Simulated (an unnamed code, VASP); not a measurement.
# Ru ((10-13) twin boundary in hcp Ru) in two plane-wave programs, part 2 of 2

One calculation is typed for both programs; each brings its own data sets. How far apart do they land? The cell is taken from a series of runs on this material, whose earlier steps may have relaxed, scaled, displaced or heated it; both programs get it as it stands.

VASP 6.6.1 and the unnamed code.

So far. Step 2 (VASP: single point, PBE): The run ends at a pressure of -3.42 GPa, with forces up to 1.1 eV/Å.

### Step 3. The unnamed code: single point, PBE

Level of this step: the unnamed code beside VASP: Kohn-Sham DFT, plane waves, PBE (unnamed code).

The unnamed code runs on its default PAW (the set named soft_2) files.

The same cell, functional, mesh and smearing now go to the unnamed code, which takes its cutoff from its data sets.

Input file input.yaml:

```yaml
crystal:
  lattice:
    - [9.20106, 0.0, 0.0]
    - [2.40338, 4.86915, 0.0]
    - [0.0, 0.0, 22.21325]
  atoms:
    - { symbol: Ru, position: [0.23123, 0.07658, 0.99978] }
    - { symbol: Ru, position: [0.93426, 0.29931, 0.05257] }
    - { symbol: Ru, position: [0.49084, 0.13187, 0.05487] }
    - { symbol: Ru, position: [0.18379, 0.36216, 0.10185] }
    - { symbol: Ru, position: [0.72212, 0.20841, 0.11286] }
    - { symbol: Ru, position: [0.43049, 0.42714, 0.15729] }
    - { symbol: Ru, position: [0.97191, 0.27107, 0.17153] }
    - { symbol: Ru, position: [0.67414, 0.4944, 0.21536] }
    - { symbol: Ru, position: [0.21808, 0.33644, 0.22263] }
    - { symbol: Ru, position: [0.92123, 0.05908, 0.27235] }
    - { symbol: Ru, position: [0.46213, 0.40341, 0.27945] }
    - { symbol: Ru, position: [0.16626, 0.12531, 0.32389] }
    - { symbol: Ru, position: [0.70857, 0.46857, 0.33656] }
    - { symbol: Ru, position: [0.41344, 0.18992, 0.38034] }
    - { symbol: Ru, position: [0.95494, 0.0338, 0.39319] }
    - { symbol: Ru, position: [0.66336, 0.25248, 0.4386] }
    - { symbol: Ru, position: [0.197, 0.10225, 0.44343] }
    - { symbol: Ru, position: [0.90751, 0.31937, 0.49951] }
    - { symbol: Ru, position: [0.44269, 0.16798, 0.49986] }
    - { symbol: Ru, position: [0.93401, 0.29949, 0.94701] }
    - { symbol: Ru, position: [0.49047, 0.13215, 0.94444] }
    - { symbol: Ru, position: [0.18358, 0.36232, 0.89775] }
    - { symbol: Ru, position: [0.72216, 0.20838, 0.88654] }
    - { symbol: Ru, position: [0.43034, 0.42724, 0.84219] }
    - { symbol: Ru, position: [0.97193, 0.27105, 0.8281] }
    - { symbol: Ru, position: [0.6743, 0.49428, 0.7841] }
    - { symbol: Ru, position: [0.21786, 0.3366, 0.7769] }
    - { symbol: Ru, position: [0.92142, 0.05894, 0.72709] }
    - { symbol: Ru, position: [0.46205, 0.40346, 0.72002] }
    - { symbol: Ru, position: [0.16606, 0.12545, 0.67563] }
    - { symbol: Ru, position: [0.70888, 0.46834, 0.6629] }
    - { symbol: Ru, position: [0.41342, 0.18993, 0.61906] }
    - { symbol: Ru, position: [0.95503, 0.03373, 0.60602] }
    - { symbol: Ru, position: [0.66347, 0.2524, 0.56079] }
    - { symbol: Ru, position: [0.19687, 0.10235, 0.55597] }
    - { symbol: Ru, position: [0.23123, 0.57658, 0.99978] }
    - { symbol: Ru, position: [0.93426, 0.79931, 0.05257] }
    - { symbol: Ru, position: [0.49084, 0.63187, 0.05487] }
    - { symbol: Ru, position: [0.18379, 0.86216, 0.10185] }
    - { symbol: Ru, position: [0.72212, 0.70841, 0.11286] }
    - { symbol: Ru, position: [0.43049, 0.92714, 0.15729] }
    - { symbol: Ru, position: [0.97191, 0.77107, 0.17153] }
    - { symbol: Ru, position: [0.67414, 0.9944, 0.21536] }
    - { symbol: Ru, position: [0.21808, 0.83644, 0.22263] }
    - { symbol: Ru, position: [0.92123, 0.55908, 0.27235] }
    - { symbol: Ru, position: [0.46213, 0.90341, 0.27945] }
    - { symbol: Ru, position: [0.16626, 0.62531, 0.32389] }
    - { symbol: Ru, position: [0.70857, 0.96857, 0.33656] }
    - { symbol: Ru, position: [0.41344, 0.68992, 0.38034] }
    - { symbol: Ru, position: [0.95493, 0.5338, 0.39319] }
    - { symbol: Ru, position: [0.66336, 0.75248, 0.4386] }
    - { symbol: Ru, position: [0.197, 0.60225, 0.44343] }
    - { symbol: Ru, position: [0.90751, 0.81937, 0.49951] }
    - { symbol: Ru, position: [0.44269, 0.66798, 0.49986] }
    - { symbol: Ru, position: [0.93401, 0.79949, 0.94701] }
    - { symbol: Ru, position: [0.49047, 0.63215, 0.94444] }
    - { symbol: Ru, position: [0.18358, 0.86232, 0.89775] }
    - { symbol: Ru, position: [0.72216, 0.70838, 0.88654] }
    - { symbol: Ru, position: [0.43034, 0.92724, 0.84219] }
    - { symbol: Ru, position: [0.97193, 0.77105, 0.8281] }
    - { symbol: Ru, position: [0.6743, 0.99428, 0.7841] }
    - { symbol: Ru, position: [0.21786, 0.8366, 0.7769] }
    - { symbol: Ru, position: [0.92142, 0.55894, 0.72709] }
    - { symbol: Ru, position: [0.46205, 0.90346, 0.72002] }
    - { symbol: Ru, position: [0.16606, 0.62545, 0.67563] }
    - { symbol: Ru, position: [0.70888, 0.96834, 0.6629] }
    - { symbol: Ru, position: [0.41342, 0.68993, 0.61906] }
    - { symbol: Ru, position: [0.95503, 0.53373, 0.60602] }
    - { symbol: Ru, position: [0.66347, 0.7524, 0.56079] }
    - { symbol: Ru, position: [0.19687, 0.60235, 0.55597] }
kpoints:
  mp_grid: { grid: [2, 3, 1] }
hamiltonian:
  xc: pbe
scf:
  occupations: { method: fermi_dirac, width: 0.1 }
output:
  forces: true
```

The run is started by

```bash
$ dft run input.yaml --threads 6 --pin off --max-ram 102400MiB --backend cuda --events-out ev --progress --plain --runs-dir out
```

Numbers of over 12 decimals in the logs are rounded to 6 here.

Output:

```text
Warning: the atoms were moved onto the symmetric positions of the space group found under crystal.symmetry.tolerance 1.0e-5 (fractional; no operation is sought that the atoms, as they stand in a round, miss by more than twice it, and no atom is moved by as much as it), and the run uses the moved positions. Before a round's move an operation carried an atom to 9.20e-5 Å from where it should land, the largest such dist [...]
Engine: dft, x86_64-unknown-linux-gnu
Pseudopotentials: kind: paw
Pseudopotential: Ru, paw, valence charge 16, recommended cutoff 420 eV (normal), Ru.paw
Functional definition: PBE
  parameter kappa = 0.804
  parameter beta = 0.066725
  exchange = pbe_x(kappa = kappa, mu = beta*pi^2/3)
  correlation = pbe_c(beta = beta)
device memory: the entry about to start is reckoned to put 19.1 GiB on a device that reports 78.6 GiB free
GPU FFT provider: cuFFT
GPU libraries: cuBLAS 13.8.2, cuFFT 12.4.0, cuSOLVER 12.3.4
Crystal: 70 atoms, lattice volume = 995.183 Å³
Basis set: ecut = 420 eV, 19417 PW (Γ), exchange–correlation on 128×80×300 points (8 copies of the dense FFT grid, shifted against one another)
Bands: 672, of which v1, the nominal top of the filled ones, is band 560 counted from 1 (559 counted from 0)
Symmetry: 2 space group operations
Space group: Cm (ITA 8), of the structure as read, at distance tolerance 1.0e-4 Å
k-points: 4 of 6 (time reversal used)
Non-local potential: Ru, projectors of the file, l = 0: 3, l = 1: 2, l = 2: 2, l = 3: 1
PAW form: soft (Blöchl's): semilocal exchange-correlation on the pseudo side does not see the compensation charge
PAW one-centre angular grid: Ru, 590 points (default); XC on 64 Gauss nodes
Initial density: superposition of atomic densities (neutral atoms: chi_scale 0, normalization atom), corrected by the library's trained network
Initial wavefunctions: pseudopotential atomic-orbital guess
GPU buffer pool allocated for 384000 grid points (all kernels)
GPU transforms: local potential and band sums: pruned to the plane-wave sphere, on 64×40×150
Functional: x = pbe(κ = 0.804, μ = 0.219515), c = pbe(β = 0.066725)
SCF iter   1: F=—  HF=-411500.510229 eV  |F-HF|=—  |Δ(HF+E_count)|=         —  Δρ=9.46e-3  dr2=5.85e0  ethr=1.77e-3  ⟨swp⟩=5.0  Hψ=8478  notcnv=0  defer=8
preconditioner: auto → Kerker (q_TF=auto, 2.783 Å⁻¹)  [metal: Δε(μ)=0.003 eV  Ē_g=4.601 eV  σ=0.100 eV  W_gap=0.01  n_scr=370 (ndim 8)  ℏωp=27.9 eV  f_vac=0.003  D(μ)=66.71/eV (n_scr^D=688)]
SCF iter   2: F=—  HF=-411500.532651 eV  |F-HF|=—  |Δ(HF+E_count)|=   2.24e-2  Δρ=5.02e-3  dr2=1.99e0  ethr=5.23e-4  ⟨swp⟩=1.0  Hψ=3092  notcnv=0  defer=18
SCF iter   3: F=—  HF=-411500.545222 eV  |F-HF|=—  |Δ(HF+E_count)|=   1.26e-2  Δρ=6.31e-4  dr2=6.99e-2  ethr=1.77e-4  ⟨swp⟩=1.0  Hψ=2659  notcnv=0  defer=18
SCF iter   4: F=—  HF=-411500.546340 eV  |F-HF|=—  |Δ(HF+E_count)|=   1.12e-3  Δρ=2.03e-4  dr2=7.52e-3  ethr=6.24e-6  ⟨swp⟩=2.0  Hψ=3171  notcnv=0  defer=18
SCF iter   5: F=—  HF=-411500.546427 eV  |F-HF|=—  |Δ(HF+E_count)|=   8.68e-5  Δρ=8.36e-5  dr2=4.91e-4  ethr=6.72e-7  ⟨swp⟩=2.0  Hψ=3069  notcnv=0  defer=18
SCF iter   6: F=—  HF=-411500.540288 eV  |F-HF|=—  |Δ(HF+E_count)|=   6.14e-3  Δρ=2.10e-5  dr2=2.43e-5  ethr=4.38e-8  ⟨swp⟩=2.0  Hψ=3919  notcnv=0  defer=18
SCF iter   7: F=—  HF=-411500.543345 eV  |F-HF|=—  |Δ(HF+E_count)|=   3.06e-3  Δρ=9.20e-6  dr2=3.79e-6  ethr=2.17e-9  ⟨swp⟩=2.0  Hψ=3272  notcnv=0  defer=18
SCF iter   8: F=—  HF=-411500.543344 eV  |F-HF|=—  |Δ(HF+E_count)|=   3.64e-7  Δρ=3.70e-6  dr2=5.12e-7  ethr=3.39e-10  ⟨swp⟩=2.0  Hψ=3612  notcnv=0  defer=18
SCF iter   9: F=-411500.543344 eV  HF=-411500.543344 eV  |F-HF|=4.12e-8  |Δ(HF+E_count)|=   3.49e-8  Δρ=1.20e-6  dr2=6.09e-8  ethr=8.93e-12  ⟨swp⟩=4.0  Hψ=8292  notcnv=0
SCF 1 converged in 9 iterations: F = -411500.543344 eV  dr2 = 6.09e-8
  greatest PAW one-centre occupation: 0.998 electrons in one spin orbital (limit 2), on the Ru atom at site 36 (counted from 0), in its partial waves of l = 0
SCF converged after 9 iterations
Free energy (F): -411500.543344 eV
Harris-Foulkes:  -411500.543344 eV  (|F-HF|=4.12e-8)
Internal energy: -411498.316074 eV  (E = F + TS)
E sigma→0 (E₀):  -411499.429709 eV
Entropy (-TS):   -2.227271 eV (-31.818 meV/atom)
Fermi energy:    22.265940 eV
--- Per-component energies (eV) ---
  E_band       = -5043.191904
  E_kinetic    = 35944.004334
  E_local      = -96477.212727  (includes V_loc(G=0)·N_el)
  E_nonlocal   = 24017.122126
  E_hartree    = 31852.420354
  E_xc         = -13316.932450
  E_vxc        = -16716.641517  (∫ρ·V_xc dr)
  E_paw        = -242250.059900  (= ΣΔE_a)
  E_vpaw       = -15515.294238  (= ΣTr[D̂ρ^β])
  E_aug_tail   = -0.012873  (compensation charges beyond the density's cutoff)
  E_ewald      = -151267.644938
  E_smearing   = -2.227271  (= −TS)
  E_closure    = 0.000000  (closes the sum)
  Σ components = -411500.543344   (vs F -411500.543344, Δ=0.00e0)
--- Forces (eV/Å), atoms counted from 1 ---
  atom   1  Ru     0.96084946    -0.47426666     0.00001431
  atom   2  Ru     0.01960161    -0.00979153    -0.22539845
  atom   3  Ru    -0.46886577     0.23161062     0.59041896
  atom   4  Ru     0.03946009    -0.01941006    -0.03638887
  atom   5  Ru     0.10054321    -0.04941741     0.12205040
  atom   6  Ru    -0.02619384     0.01255804     0.20721279
  atom   7  Ru     0.11310389    -0.05585655     0.11209892
  atom   8  Ru     0.06096893    -0.03013331    -0.15994721
  atom   9  Ru     0.00026204     0.00018785     0.16716697
  atom  10  Ru    -0.01455756     0.00712481    -0.26564266
  atom  11  Ru     0.13768916    -0.06829978    -0.15602405
  atom  12  Ru    -0.09724520     0.04777750     0.05714520
  atom  13  Ru    -0.16436532     0.08140389    -0.02991780
  atom  14  Ru    -0.27019335     0.13353661     0.05753945
  atom  15  Ru     0.06848875    -0.03377006     0.13795427
  atom  16  Ru     0.03565364    -0.01764098     0.15989770
  atom  17  Ru     0.41559061    -0.20511379    -0.34689903
  atom  18  Ru    -0.64652730     0.31907605     0.02168930
  atom  19  Ru    -0.22001697     0.10876607    -0.03931764
  atom  20  Ru     0.02635962    -0.01289087     0.22252816
  atom  21  Ru    -0.45535951     0.22459090    -0.56468011
  atom  22  Ru     0.04436763    -0.02223924     0.02074051
  atom  23  Ru     0.08225178    -0.04062291    -0.10540669
  atom  24  Ru    -0.01746977     0.00895479    -0.22148136
[...]
atom  63  Ru    -0.03350266     0.01611958     0.27481119
  atom  64  Ru     0.14663229    -0.07228186     0.14755599
  atom  65  Ru    -0.07590104     0.03775432    -0.08298196
  atom  66  Ru    -0.19148514     0.09464939     0.02101013
  atom  67  Ru    -0.26317626     0.13023115    -0.02566726
  atom  68  Ru     0.05602782    -0.02781388    -0.10480097
  atom  69  Ru     0.04152086    -0.02069883    -0.14352770
  atom  70  Ru     0.42649967    -0.21073214     0.35634728
  max |Σ_I F_I| component: 2.53e-6 eV/Å
```

Wall time 4.3 s (1 × NVIDIA H100 80GB HBM3 with 6 threads of AMD EPYC 7R13 (Zen 3), shared host); peak memory 1.2 GiB.

In the SCF lines HF is the Harris–Foulkes energy and dr2 the Hartree energy of the density residual, in eV; the loop may stop once dr2 is under the threshold and the program's other checks hold. Hψ counts applications of the Hamiltonian.

### Step 4. Differences

Known differences besides the potentials themselves: the data sets hold 1120 valence electrons in the unnamed code (on its default PAW (the set named soft_2) files) and 980 in VASP; the cutoff is 420 eV in the unnamed code and 400 eV in VASP (PREC = Accurate, projectors in real space). Total energies have different zeros and are not compared.

Forces on 10 of the 70 atoms, those with the largest forces and the largest differences (eV/Å; atoms numbered as in POSCAR):

| atom | unnamed code x, y, z | VASP x, y, z |
| --- | --- | --- |
| Ru1 | 0.961, -0.474, 0.000 | 0.963, -0.475, 0.001 |
| Ru3 | -0.469, 0.232, 0.590 | -0.471, 0.232, 0.606 |
| Ru20 | 0.026, -0.013, 0.223 | 0.027, -0.014, 0.178 |
| Ru21 | -0.455, 0.225, -0.565 | -0.457, 0.225, -0.580 |
| Ru36 | 0.961, -0.474, 0.000 | 0.963, -0.475, 0.001 |
| Ru37 | 0.020, -0.010, -0.225 | 0.021, -0.011, -0.182 |
| Ru38 | -0.469, 0.232, 0.590 | -0.471, 0.232, 0.606 |
| Ru53 | -0.647, 0.319, 0.022 | -0.646, 0.319, 0.021 |
| Ru55 | 0.026, -0.013, 0.223 | 0.027, -0.014, 0.178 |
| Ru56 | -0.455, 0.225, -0.565 | -0.457, 0.225, -0.580 |

The forces differ by 6.6 meV/Å r.m.s., which is 3.1 % of the r.m.s. force of 0.211 eV/Å (both taken over all components).

### Step 5. Summary of results

| Property | Result |
| --- | --- |
| r.m.s. force difference (single point, PBE) | 3.1 % of the r.m.s. force |

The r.m.s. force difference is 3.1 % of the r.m.s. force (single point, PBE), at about the 3 % picked in this series as the mark of a large difference. The data sets hold unlike numbers of valence electrons (1120 in the unnamed code and 980 in VASP), so part of the differences may come from the potentials. Such differences can come from data sets, numerical settings and the points named under the comparisons, not from the functional's error against experiment.

[Lines on the potential files, build, host, timing and source positions are cut from VASP's logs without a mark.]

[Logs are printed without paths, hosts, clocks, repeated set-up lines and the standing remarks that a program may print on its own settings, such as how far it seeks lower states.]

[Hosts, paths, dates, database ids (printed as entryN), source tags and the programs' standing remarks are cut or masked in the printed files.]

[VASP runs that did not converge can be left out without a line of their own.]
